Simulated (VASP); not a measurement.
The cell holds one BN (wurtzite) (1 0 -1 0) slab, with vacuum along c, ions free to move until forces fall under 0.03 eV/Å, no reconstruction beyond this cell, dipole correction on. Ionisation potential and electron affinity count from the cell's own band edges, surface states included.

Here is the system:

```
CELL_PARAMETERS angstrom
      4.22539     0.00000     0.00000
      0.00000     2.55508     0.00000
      0.00000     0.00000    26.09367
ATOMIC_POSITIONS crystal
  B  0.02971 0.00000 0.67514
  B  0.49375 0.50000 0.65980
  B  0.00503 0.50000 0.59802
  B  0.49799 0.00000 0.57108
  B  0.00048 0.00000 0.51403
  B  0.50048 0.50000 0.48597
  B  0.99799 0.50000 0.42892
  B  0.50503 0.00000 0.40198
  B  0.99375 0.00000 0.34020
  B  0.52971 0.50000 0.32486
  N  0.35722 0.00000 0.68164
  N  0.86791 0.50000 0.65921
  N  0.37422 0.50000 0.59847
  N  0.87418 0.00000 0.57130
  N  0.37451 0.00000 0.51380
  N  0.87451 0.50000 0.48620
  N  0.37418 0.50000 0.42870
  N  0.87422 0.00000 0.40153
  N  0.36791 0.00000 0.34079
  N  0.85722 0.50000 0.31836
```

Level of theory: PBE GGA, VASP's PBE PAW potentials (set 64) (plane waves; VASP). Run with 450 eV cut-off, 5×8×1 Γ-centred mesh, Gaussian smearing of 0.050 eV, potentials B N.

At this cut-off the stress carries a Pulay error, which pulls relaxed volumes low. Slab and bulk use different k-meshes, so the surface energy is good to a few per cent at best.

Task: Predict its surface energy, ionisation potential, electron affinity.

Result: 
```json
{
 "surface_energy": "121 meV/Å^2",
 "ionisation_potential": "6.43 eV",
 "electron_affinity": "2.55 eV"
}
```

The cell is a thin slab with vacuum, built from BN (wurtzite, a metastable high-pressure form): (100) face.
